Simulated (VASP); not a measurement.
The cell holds one BN (zinc blende) (110) slab, with vacuum along c, ions free to move until forces fall under 0.03 eV/Å, no reconstruction beyond this cell, dipole correction on. Ionisation potential and electron affinity count from the cell's own band edges, surface states included.

Here is the system:

```
BN
1.0
    3.62540     0.00000     0.00000
    0.00000     2.56354     0.00000
    0.00000     0.00000    25.29730
B N
8 8
Direct
  0.95252   0.00000   0.66890
  0.50178   0.50000   0.62909
  0.00300   0.00000   0.57560
  0.50523   0.50000   0.52553
  0.00523   0.00000   0.47447
  0.50300   0.50000   0.42440
  0.00178   0.00000   0.37091
  0.45252   0.50000   0.33110
  0.25905   0.00000   0.62811
  0.76916   0.50000   0.67746
  0.25531   0.00000   0.52548
  0.75396   0.50000   0.57602
  0.25396   0.00000   0.42398
  0.75531   0.50000   0.47452
  0.26916   0.00000   0.32254
  0.75905   0.50000   0.37189
```

These are PBE GGA, VASP's PBE PAW potentials (set 64) (plane waves; VASP) values and carry that method's errors. Run with 450 eV cut-off, 6×8×1 Γ-centred mesh, Gaussian smearing of 0.050 eV, potentials B N.

Slab and bulk use different k-meshes, so the surface energy is good to a few per cent at best.

| Item | Result |
|---|---|
| surface energy | 2.78 J/m^2 |
| ionisation potential | 6.63 eV |
| electron affinity | 4.16 eV |

The cell is a thin slab with vacuum, built from BN (zinc blende): (110) face.
